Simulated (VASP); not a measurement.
# LaIn (Pm-3m) in VASP: a series of runs

The runs below take LaIn through single point, with PBEsol.

Everything below comes from runs of VASP 6.6.1. Logs are shortened: lines on timing, memory, paths and dates and some standing lists are left out, and cuts for length are marked.

## (1) The cell of the first run

The structure is cubic, space group Pm-3m (No. 221). The conventional cell has a = 3.877 Å, b = 3.877 Å, c = 3.877 Å, α = 90.00°, β = 90.00°, γ = 90.00°. Within 4.4 Å of La (site symmetry m-3m) lie 8 In at 3.36 Å and 6 La at 3.88 Å. In (site symmetry m-3m) has 8 La at 3.36 Å and 6 In at 3.88 Å within 4.4 Å.

## (2) Single point, PBEsol (29.14 Å³/atom)

INCAR reads:

```
SYSTEM = LaIn
PREC = Accurate ; ENCUT = 520
EDIFF = 1E-6 ; ISMEAR = 0
SIGMA = 0.05 ; LREAL = .FALSE.
LASPH = .TRUE. ; NELM = 60
ALGO = Normal ; ISIF = 2
LWAVE = .FALSE. ; LCHARG = .FALSE.
GGA = PS ; NBANDS = 19
```

KPOINTS reads:

```
Automatic mesh
0
G
  8 8 8
  0 0 0
```

POSCAR reads:

```
LaIn
1.0
    3.8769688117      0.0000000000      0.0000000000
    0.0000000000      3.8769688117      0.0000000000
    0.0000000000      0.0000000000      3.8769688117
La In
1 1
Direct
    0.0000000000      0.0000000000      0.0000000000
    0.5000000000      0.5000000000      0.5000000000
```

Potentials or basis: VASP PAW PBE potentials, release 64 (La, In_d).

Started as:

```sh
$ cat potpaw_PBE.64/La/POTCAR potpaw_PBE.64/In_d/POTCAR > POTCAR
$ mpirun -np 1 vasp_std > vasp.out
```

OUTCAR:

```text
SYSTEM = LaIn
   PREC = Accurate
   ENCUT = 520
   EDIFF = 1E-6
   ISMEAR = 0
   LREAL = .FALSE.
   LASPH = .TRUE.
   NELM = 60
   ISIF = 2
   GGA = PS

 ion  position               nearest neighbor table
   1  0.000  0.000  0.000-   2 3.36   2 3.36   2 3.36   2 3.36   2 3.36   2 3.36   2 3.36   2 3.36

   2  0.500  0.500  0.500-   1 3.36   1 3.36   1 3.36   1 3.36   1 3.36   1 3.36   1 3.36   1 3.36

  LATTYP: Found a simple cubic cell.
 ALAT       =     3.8769688117

  Lattice vectors:

 A1 = (   3.8769688117,   0.0000000000,   0.0000000000)
 A2 = (   0.0000000000,   3.8769688117,   0.0000000000)
 A3 = (   0.0000000000,   0.0000000000,   3.8769688117)

Analysis of symmetry for initial positions (statically):
=====================================================================
 Subroutine PRICEL returns:
 Original cell was already a primitive cell.

 Routine SETGRP: Setting up the symmetry group for a
 simple cubic supercell.

 Subroutine GETGRP returns: Found 48 space group operations
 (whereof 48 operations were pure point group operations)
 out of a pool of 48 trial point group operations.

The static configuration has the point symmetry O_h .

Analysis of symmetry for dynamics (positions and initial velocities):
=====================================================================
 Subroutine PRICEL returns:
 Original cell was already a primitive cell.

 Routine SETGRP: Setting up the symmetry group for a
 simple cubic supercell.

 Subroutine GETGRP returns: Found 48 space group operations
 (whereof 48 operations were pure point group operations)
 out of a pool of 48 trial point group operations.

The dynamic configuration has the point symmetry O_h .

 Subroutine INISYM returns: Found 48 space group operations
 (whereof 48 operations are pure point group operations),
 and found     1 'primitive' translations

----------------------------------------------------------------------------------------

                                     Primitive cell

  volume of cell :      58.2743

  direct lattice vectors                    reciprocal lattice vectors
     3.876968812  0.000000000  0.000000000     0.257933465  0.000000000  0.000000000
     0.000000000  3.876968812  0.000000000     0.000000000  0.257933465  0.000000000
     0.000000000  0.000000000  3.876968812     0.000000000  0.000000000  0.257933465

  length of vectors
     3.876968812  3.876968812  3.876968812     0.257933465  0.257933465  0.257933465

  position of ions in fractional coordinates (direct lattice)
     0.000000000  0.000000000  0.000000000
     0.500000000  0.500000000  0.500000000

  ion indices of the primitive-cell ions
   primitive index   ion index
                 1           1
                 2           2

----------------------------------------------------------------------------------------

 KPOINTS: Automatic mesh

Automatic generation of k-mesh.
 Grid dimensions read from file:
 generate k-points for:    8    8    8

 Generating k-lattice:

  Cartesian coordinates                     Fractional coordinates (reciprocal lattice)
     0.032241683  0.000000000  0.000000000     0.125000000  0.000000000  0.000000000
     0.000000000  0.032241683  0.000000000     0.000000000  0.125000000  0.000000000
     0.000000000  0.000000000  0.032241683     0.000000000  0.000000000  0.125000000

  Length of vectors
     0.032241683  0.032241683  0.032241683

  Shift w.r.t. Gamma in fractional coordinates (k-lattice)
     0.000000000  0.000000000  0.000000000

 Subroutine IBZKPT returns following result:
 ===========================================

 Found     35 irreducible k-points:

 Following reciprocal coordinates:
            Coordinates               Weight
  0.000000  0.000000  0.000000      1.000000
  0.125000  0.000000  0.000000      6.000000
  0.250000  0.000000  0.000000      6.000000
  0.375000  0.000000  0.000000      6.000000
  0.500000  0.000000  0.000000      3.000000
  0.125000  0.125000  0.000000     12.000000
[... 16 lines left out ...]
  0.375000  0.375000  0.125000     24.000000
  0.500000  0.375000  0.125000     24.000000
 [... further k-points ...]
   k-points           NKPTS =     35   k-points in BZ     NKDIM =     35   number of bands    NBANDS=     19
   number of dos      NEDOS =    301   number of ions     NIONS =      2
   total plane-waves  NPLWV =  27000
   dimension x,y,z NGX =    30 NGY =   30 NGZ =   30
   dimension x,y,z NGXF=    60 NGYF=   60 NGZF=   60
   ions per type =               1   1
   NGX,Y,Z   is equivalent  to a cutoff of  12.86, 12.86, 12.86 a.u.
   NGXF,Y,Z  is equivalent  to a cutoff of  25.73, 25.73, 25.73 a.u.
 SYSTEM =  LaIn
   PREC   = accura    normal or accurate (medium, high low for compatibility)
   ISTART =      0    job   : 0-new  1-cont  2-samecut
   ICHARG =      2    charge: 1-file 2-atom 10-const
   ISPIN  =      1    spin polarized calculation?
   LNONCOLLINEAR =      F non collinear calculations
   LSORBIT =      F    spin-orbit coupling
   LASPH  =      T    aspherical Exc in radial PAW
   ENCUT  =  520.0 eV  38.22 Ry    6.18 a.u.   7.21  7.21  7.21*2*pi/ulx,y,z
   NELM   =     60;   NELMIN=  2; NELMDL= -5     # of ELM steps
   EDIFF  = 0.1E-05   stopping-criterion for ELM
   LREAL  =      F    real-space projection
   EDIFFG = 0.1E-04   stopping-criterion for IOM
   NSW    =      0    number of steps for IOM
   IBRION =     -1    ionic relax: 0-MD 1-quasi-New 2-CG
   NFREE  =      0    steps in history (QN), initial steepest desc. (CG)
   ISIF   =      2    stress and relaxation
   ISYM   =      2    0-nonsym 1-usesym 2-fastsym
   POTIM  = 0.5000    time-step for ionic-motion
   TEBEG  =    0.0;   TEEND  =   0.0 temperature during run
   PSTRESS=    0.0 pullay stress
   NELECT =      24.0000    total number of electrons
   NUPDOWN=      -1.0000    fix difference up-down
   EMIN   =  10.00;   EMAX   =-10.00  energy-range for DOS
   EFERMI =   0.00;   METHOD = LEGACY
   ISMEAR =     0;   SIGMA  =   0.05  broadening in eV -4-tet -1-fermi 0-gaus
   EFERMI_NEDOS =   21; number of points for ismear=-14 and -15
   IALGO  =     38    algorithm
   IMIX   =      4    mixing-type and parameters
     AMIX     =   0.40;   BMIX     =  1.00
     AMIX_MAG =   1.60;   BMIX_MAG =  1.00
  volume/ion in A,a.u.               =      29.14       196.63
  Fermi-wavevector in a.u.,A,eV,Ry     =   1.218016  2.301716 20.185095  1.483563
  Thomas-Fermi vector in A             =   2.353317
   LORBIT       =      0    0 simple, 1 ext, 2 COOP (PROOUT), +10 PAW based schemes
   GGA     = PS    functional components
   LHFCALC =     F    Hartree Fock is set to
   AEXX    =    0.0000 exact exchange contribution
   IVDW    =     0    specifies the selected vdW correction
   LEPSILON=     F    determine dielectric tensor
   LRPA    =     F    only Hartree local field effects (RPA)
 non-spin polarized calculation
 Gauss-broadening in eV      SIGMA  =   0.05
  energy-cutoff  :      520.00
  volume of cell :       58.27
 maximum number of plane-waves:      1596
 NGX is ok and might be reduce to    30
   NGX = 15   NGY = 15   NGZ = 15

 number of electron      23.9999989 magnetization

 Free energy of the ion-electron system (eV)
  ---------------------------------------------------
  ext. energy  EPLUGINS =         0.00000000
  ---------------------------------------------------
  free energy    TOTEN  =        -9.39453679 eV

  energy without entropy =       -9.39298143  energy(sigma->0) =       -9.39375911

 E-fermi :   8.3009     XC(G=0): -10.3476

 val. band max:        8.2307959640   @ k =   0.3750   0.0000   0.0000
 cond. band min:       8.3032760363   @ k =   0.3750   0.1250   0.0000
 fundamental gap:      0.0724800723
 Fermi energy:         8.3009202517

 k-point     1 :       0.0000    0.0000    0.0000
  band No.  band energies     occupation
      1     -24.4259      2.00000
      2      -7.8967      2.00000
      3      -7.8967      2.00000
      4      -7.8967      2.00000
      5      -5.7937      2.00000
      6      -5.7937      2.00000
[... 11 lines left out ...]
     18      10.2882      0.00000
     19      10.5061      0.00000

 k-point     2 :       0.1250    0.0000    0.0000
  band No.  band energies     occupation
      1     -24.4189      2.00000
      2      -8.0069      2.00000
      3      -7.8961      2.00000
      4      -7.8961      2.00000
      5      -5.7920      2.00000
      6      -5.7737      2.00000
[... 11 lines left out ...]
     18      10.2941      0.00000
     19      10.4996      0.00000

 k-point     3 :       0.2500    0.0000    0.0000
  band No.  band energies     occupation
      1     -24.4018      2.00000
      2      -8.2580      2.00000
      3      -7.8946      2.00000
      4      -7.8946      2.00000
      5      -5.7881      2.00000
      6      -5.7364      2.00000
[... 11 lines left out ...]
     18      10.3171      0.00000
     19      10.4841      0.00000

 k-point     4 :       0.3750    0.0000    0.0000
  band No.  band energies     occupation
      1     -24.3847      2.00000
      2      -8.4917      2.00000
      3      -7.8932      2.00000
      4      -7.8932      2.00000
      5      -5.7841      2.00000
      6      -5.7345      2.00000
[... 11 lines left out ...]
     18      10.3453      0.00000
     19      10.4694      0.00000

 k-point     5 :       0.5000    0.0000    0.0000
  band No.  band energies     occupation
      1     -24.3775      2.00000
      2      -8.5841      2.00000
      3      -7.8927      2.00000
      4      -7.8927      2.00000
      5      -5.7824      2.00000
      6      -5.7336      2.00000
[... 11 lines left out ...]
     18      10.3571      0.00000
     19      10.4631      0.00000

 k-point     6 :       0.1250    0.1250    0.0000
  band No.  band energies     occupation
      1     -24.4119      2.00000
      2      -8.0204      2.00000
      3      -7.9833      2.00000
      4      -7.8930      2.00000
      5      -5.7825      2.00000
      6      -5.7639      2.00000
[... 11 lines left out ...]
     18      10.3093      0.00000
     19      10.4926      0.00000

 k-point     7 :       0.2500    0.1250    0.0000
  band No.  band energies     occupation
      1     -24.3951      2.00000
      2      -8.2470      2.00000
      3      -7.9878      2.00000
      4      -7.8856      2.00000
      5      -5.7772      2.00000
      6      -5.7458      2.00000
[... 11 lines left out ...]
     18      10.3255      0.00000
     19      10.4785      0.00000

 k-point     8 :       0.3750    0.1250    0.0000
  band No.  band energies     occupation
      1     -24.3780      2.00000
      2      -8.4726      2.00000
      3      -7.9784      2.00000
      4      -7.8785      2.00000
      5      -5.7738      2.00000
      6      -5.7422      2.00000
[... 256 lines left out ...]
 k-point    20 :       0.2500    0.2500    0.1250
  band No.  band energies     occupation
      1     -24.3719      2.00000
      2      -8.2279      2.00000
      3      -8.1773      2.00000
      4      -7.9587      2.00000
      5      -5.7515      2.00000
      6      -5.7475      2.00000
[... 11 lines left out ...]
     18      10.4439      0.00000
     19      10.4477      0.00000

 k-point    21 :       0.3750    0.2500    0.1250
  band No.  band energies     occupation
      1     -24.3555      2.00000
      2      -8.4140      2.00000
      3      -8.1721      2.00000
      4      -7.9354      2.00000
      5      -5.7685      2.00000
      6      -5.7485      2.00000
[... 11 lines left out ...]
     18      10.4464      0.00000
     19      10.5417      0.00000

 k-point    22 :       0.5000    0.2500    0.1250
  band No.  band energies     occupation
      1     -24.3486      2.00000
      2      -8.4969      2.00000
      3      -8.1619      2.00000
      4      -7.9250      2.00000
      5      -5.7767      2.00000
      6      -5.7510      2.00000
[... 11 lines left out ...]
     18      10.4496      0.00000
     19      10.6080      0.00000

 k-point    23 :       0.3750    0.3750    0.1250
  band No.  band energies     occupation
      1     -24.3394      2.00000
      2      -8.3824      2.00000
      3      -8.3583      2.00000
      4      -7.9050      2.00000
      5      -5.7831      2.00000
      6      -5.7543      2.00000
[... 11 lines left out ...]
     18      10.5049      0.00000
     19      10.5996      0.00000

 k-point    24 :       0.5000    0.3750    0.1250
  band No.  band energies     occupation
      1     -24.3327      2.00000
      2      -8.4496      2.00000
      3      -8.3527      2.00000
      4      -7.8920      2.00000
      5      -5.7866      2.00000
      6      -5.7560      2.00000
[... 11 lines left out ...]
     18      10.5132      0.00000
     19      10.6154      0.00000

 [... further k-points ...]

------------------------ aborting loop because EDIFF is reached ----------------------------------------

  FORCE on cell =-STRESS in cart. coord.  units (eV):
  Direction    XX          YY          ZZ          XY          YZ          ZX
  --------------------------------------------------------------------------------------
  -------------------------------------------------------------------------------------
  Total        0.2475055      0.2475055      0.2475055      0.0000000      0.0000000      0.0000000
  in kB        6.8048482      6.8048482      6.8048482      0.0000000      0.0000000      0.0000000
  external PRESSURE =       6.8048482 kB  Pullay stress =       0.0000000 kB

 VOLUME and BASIS-vectors are now :
 -----------------------------------------------------------------------------
  energy-cutoff  :      520.00
  volume of cell :       58.27
      direct lattice vectors                 reciprocal lattice vectors
     3.876968812  0.000000000  0.000000000     0.257933465  0.000000000  0.000000000
     0.000000000  3.876968812  0.000000000     0.000000000  0.257933465  0.000000000
     0.000000000  0.000000000  3.876968812     0.000000000  0.000000000  0.257933465

 POSITION                                       TOTAL-FORCE (eV/Angst)
 -----------------------------------------------------------------------------------
      0.00000      0.00000      0.00000         0.000000      0.000000      0.000000
      1.93848      1.93848      1.93848         0.000000      0.000000      0.000000
 -----------------------------------------------------------------------------------
    total drift:                                0.000000      0.000000      0.000000

  FREE ENERGIE OF THE ION-ELECTRON SYSTEM (eV)
  ---------------------------------------------------
  free  energy   TOTEN  =        -9.3945367880 eV

  energy  without entropy=       -9.3929814255  energy(sigma->0) =       -9.39375911
```

Run time: 21 s. Hardware: 1 thread of Intel Xeon 6975P-C (Granite Rapids), shared host; peak memory 0.21 GiB.

Results:

- Free energy: -9.3945 eV
- Pressure: 0.7 GPa
- Band gap on the k mesh: zero (bands 12 and 13 overlap by 2.75 eV)

Caveat: the PAW data sets were made with another functional, which shifts forces and pressure a little; spin-orbit coupling is left out, which moves the levels of the heavy elements.

## (3) Single point, PBEsol (29.51 Å³/atom)

This run uses another cell than the first one, of 29.51 Å³/atom.

INCAR reads:

```
ALGO = Normal
EDIFF = 1E-6
ENCUT = 520
GGA = PS
ISIF = 2
ISMEAR = 0
LASPH = True
LCHARG = True
LELF = True
LREAL = False
LVHAR = True
LWAVE = False
NBANDS = 19
NELM = 60
PREC = Accurate
SIGMA = 0.05
```

KPOINTS reads:

```
k-points
0
Gamma
  8 8 8
```

POSCAR reads:

```
LaIn
1.0
    3.8933538479      0.0000000000      0.0000000000
    0.0000000000      3.8933538479      0.0000000000
    0.0000000000      0.0000000000      3.8933538479
La In
1 1
Direct
    0.0000000000      0.0000000000      0.0000000000
    0.5000000000      0.5000000000      0.5000000000
```

Potentials or basis: VASP PAW PBE potentials, release 64 (La, In_d).

Started as:

```sh
$ cat potpaw_PBE.64/La/POTCAR potpaw_PBE.64/In_d/POTCAR > POTCAR
$ mpirun -np 1 vasp_std > vasp.out
```

Wall time 20 s (1 thread of Intel Xeon 6975P-C (Granite Rapids), shared host); peak memory 0.21 GiB.

The run converged. Its results:

* Free energy: -9.3962 eV
* Pressure: 0.0 GPa
* Band gap on the k mesh: zero (bands 12 and 13 overlap by 2.72 eV)

Levels at points of the mesh, in eV from the Fermi level:
| k point | band 10 | band 11 | band 12 | band 13 | band 14 | band 15 |
| --- | --- | --- | --- | --- | --- | --- |
| (0.00, 0.00, 0.00) | -7.06 | -0.47 | -0.47 | 1.60 | 1.60 | 1.60 |
| (0.50, 0.00, 0.00) | -4.75 | -3.14 | 0.03 | 0.59 | 0.59 | 1.65 |
| (0.50, 0.50, 0.00) | -5.24 | -0.40 | -0.40 | 0.07 | 1.65 | 1.90 |
| (0.50, 0.50, 0.50) | -3.04 | -2.51 | -2.51 | -2.51 | 1.97 | 1.97 |

Caveat: the PAW data sets were made with another functional, which shifts forces and pressure a little; spin-orbit coupling is left out, which moves the levels of the heavy elements.

## (4) Single point, PBEsol

This run uses another cell than the first one, of 29.51 Å³/atom.

INCAR reads:

```
SYSTEM = LaIn
PREC = Accurate
ENCUT = 520
EDIFF = 1E-6
ISMEAR = 0
SIGMA = 0.05
LREAL = .FALSE.
LASPH = .TRUE.
NELM = 100
ALGO = Normal
ISIF = 2
LWAVE = .FALSE.
LCHARG = .TRUE.
GGA = PS
LELF = .TRUE.
LVHAR = .TRUE.
NBANDS = 19
```

KPOINTS reads:

```
regular mesh
0
G
  8 8 8
  0 0 0
```

POSCAR is that of step 3.

Started as:

```sh
$ cat potpaw_PBE.64/La/POTCAR potpaw_PBE.64/In_d/POTCAR > POTCAR
$ mpirun -np 1 vasp_std > vasp.out
```

Wall time 22 s (1 thread of Intel Xeon 6975P-C (Granite Rapids), shared host); peak memory 0.21 GiB.

The run converged. Its results:

```
Free energy            : -9.3962 eV
Pressure               : 0.0 GPa
Band gap on the k mesh : zero (bands 12 and 13 overlap by 2.72 eV)
```

Levels at points of the mesh, in eV from the Fermi level:
```tsv
k point	band 10	band 11	band 12	band 13	band 14	band 15
(0.00, 0.00, 0.00)	-7.06	-0.47	-0.47	1.60	1.60	1.60
(0.50, 0.00, 0.00)	-4.75	-3.14	0.03	0.59	0.59	1.65
(0.50, 0.50, 0.00)	-5.24	-0.40	-0.40	0.07	1.65	1.90
(0.50, 0.50, 0.50)	-3.04	-2.51	-2.51	-2.51	1.97	1.97
```

Caveat: the PAW data sets were made with another functional, which shifts forces and pressure a little; spin-orbit coupling is left out, which moves the levels of the heavy elements.

## (5) Single point, PBEsol (30.10 Å³/atom)

This run uses another cell than the first one, of 30.10 Å³/atom.

INCAR reads:

```
PREC     = Accurate       # precision mode
ENCUT    = 520            # plane-wave cutoff, eV
EDIFF    = 1E-6           # SCF threshold, eV
ISMEAR   = 0              # smearing method
SIGMA    = 0.05           # smearing width, eV
LREAL    = F              # projectors in reciprocal space
LASPH    = T              # aspherical terms in the spheres
NELM     = 80             # most SCF steps
ALGO     = Normal         # electronic algorithm
ISIF     = 2              # what is computed and relaxed
LWAVE    = F              # write WAVECAR
LCHARG   = F              # write CHGCAR
GGA      = PS             # functional
NBANDS   = 19             # bands
```

KPOINTS reads:

```
Automatic mesh
0
Gamma
  8 8 8
```

POSCAR reads:

```
LaIn
1.0
    3.9191383996      0.0000000000      0.0000000000
    0.0000000000      3.9191383996      0.0000000000
    0.0000000000      0.0000000000      3.9191383996
La In
1 1
Direct
    0.0000000000      0.0000000000      0.0000000000
    0.5000000000      0.5000000000      0.5000000000
```

Started as:

```sh
$ cat potpaw_PBE.64/La/POTCAR potpaw_PBE.64/In_d/POTCAR > POTCAR
$ mpirun -np 1 vasp_std > vasp.out
```

Wall time 23 s (1 thread of Intel Xeon 6975P-C (Granite Rapids), shared host); peak memory 0.2 GiB.

The run converged. Its results:

| Item | Value |
| --- | --- |
| Free energy | -9.3924 eV |
| Pressure | -1.1 GPa |
| Band gap on the k mesh | zero (bands 12 and 13 overlap by 2.67 eV) |

Levels at points of the mesh, in eV from the Fermi level:
| k point | band 8 | band 9 | band 10 | band 11 | band 12 | band 13 | band 14 | band 15 | band 16 | band 17 |
| --- | --- | --- | --- | --- | --- | --- | --- | --- | --- | --- |
| (0.00, 0.00, 0.00) | -14.05 | -14.05 | -7.01 | -0.46 | -0.46 | 1.54 | 1.54 | 1.54 | 1.88 | 1.88 |
| (0.50, 0.00, 0.00) | -14.00 | -13.98 | -4.78 | -3.12 | 0.04 | 0.58 | 0.58 | 1.60 | 1.80 | 1.94 |
| (0.50, 0.50, 0.00) | -14.04 | -13.95 | -5.20 | -0.43 | -0.43 | 0.05 | 1.60 | 1.83 | 1.83 | 2.18 |
| (0.50, 0.50, 0.50) | -13.95 | -13.95 | -3.07 | -2.46 | -2.46 | -2.46 | 1.90 | 1.90 | 1.90 | 2.14 |

Caveat: the PAW data sets were made with another functional, which shifts forces and pressure a little; spin-orbit coupling is left out, which moves the levels of the heavy elements.

(Continued in part 2 of 2.)

The gap in the log of VASP goes by the Fermi energy; the results here count the filled bands.